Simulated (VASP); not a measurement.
Write the native input for VASP 6.6.1 that does the following.

* Task: single point
* Functional: PBE
* Dispersion: D3(BJ)
* Potentials or basis: VASP PAW PBE potentials, release 64 (Y_sv, N, F)
* Cutoff: 520 eV
* k mesh: 12 × 12 × 1
* Occupations: gaussian, width 0.1 eV
* Spin: no spin polarisation
* Dipole correction: yes
* Further INCAR settings: ALGO = Fast; EDIFF = 1e-07; NBANDS = 28

The structure of Y2NF2 lies in POSCAR:

```
Y2NF2
1.0
    3.2489677566      0.0000000000      0.0000000000
   -1.6244838783      2.8136886133      0.0000000000
    0.0000000000      0.0000000000     34.0000000000
Y N F
2 1 2
Direct
    0.3333333333      0.6666666667      0.5411987550
    0.6666666667      0.3333333333      0.4588012450
    0.0000000000      0.0000000000      0.5000000000
    0.0000000000      0.0000000000      0.5816931429
    0.0000000000      0.0000000000      0.4183068571
```

The cell was built by a generator and needn't be a form met in nature.

The cell isn't the ideal one: biaxial strain -0.040, atoms relaxed.

The input as run:

INCAR

```
  ALGO = Fast
  DIPOL = 0.5 0.5 0.500
  EDIFF = 1E-7
  ENCUT = 520
  GGA = PE
  IDIPOL = 3
  ISIF = 2
  ISMEAR = 0
  IVDW = 12
  LASPH = True
  LCHARG = True
  LDIPOL = True
  LELF = True
  LREAL = False
  LVACPOTAV = True
  LVHAR = True
  LWAVE = False
  NBANDS = 28
  NELM = 100
  PREC = Accurate
  SIGMA = 0.1
```

KPOINTS

```
k-points
0
Gamma
  12 12 1
```

Potentials or basis: VASP PAW PBE potentials, release 64 (Y_sv, N, F).

Run with:

```bash
$ cat potpaw_PBE.64/Y_sv/POTCAR potpaw_PBE.64/N/POTCAR potpaw_PBE.64/F/POTCAR > POTCAR
$ mpirun -np 1 vasp_std > vasp.out
```

Results of the run:

The largest force is 0.012 eV/Å, the band gap on the k mesh is none (metal or under the smearing width) and the dispersion energy per atom is -0.180 eV. The work function of the upper face is 4.53 eV. The work function of the lower face is 4.53 eV.

Caveat: an odd number of electrons without spin polarisation forces a metal; a magnetic or distorted state may lie lower.

Run time: 4.4 min on 1 thread of Intel(R) Xeon(R) Platinum 8488C (Sapphire Rapids) (shared host), peak memory 0.46 GiB.
